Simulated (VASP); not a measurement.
Input:

```
C
1.0
    0.00000     1.78672     1.78672
    1.78672     0.00000     1.78672
    1.78672     1.78672     0.00000
C
2
Direct
  0.98601   0.01399   0.98601
  0.25000   0.25000   0.25000
```

The numbers are results of PBE GGA, VASP's PBE PAW potentials (set 64) (plane waves; VASP 6.6.1), not measurements. Settings: 600 eV cut-off, 12×12×12 Γ-centred mesh, Gaussian smearing of 0.050 eV, potentials C.

Predict the energy per atom (σ→0), largest force.

| Quantity | Result |
|---|---|
| energy per atom (σ→0) | -9.072 eV/atom |
| largest force | 1.832 eV/Å |

Only differences to runs with the same potentials and settings are physical.

The compound is C in the diamond structure. This cell was strained or had an atom moved on purpose.
